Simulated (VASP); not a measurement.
Calculation: r2SCAN meta-GGA, VASP's PBE PAW potentials (set 64) (plane waves; VASP 6.6.1).

Gaps are without spin-orbit coupling.

Task: Order these relaxed crystals by band gap, smallest first: CsPbBr3, Pm-3m (221); GaSb, F-43m (216); PbS, R3m (160); PbSe, Cmcm (63).

Result: GaSb, F-43m (216) (0.41 eV), PbS, R3m (160) (0.70 eV), PbSe, Cmcm (63) (1.23 eV), CsPbBr3, Pm-3m (221) (2.05 eV)
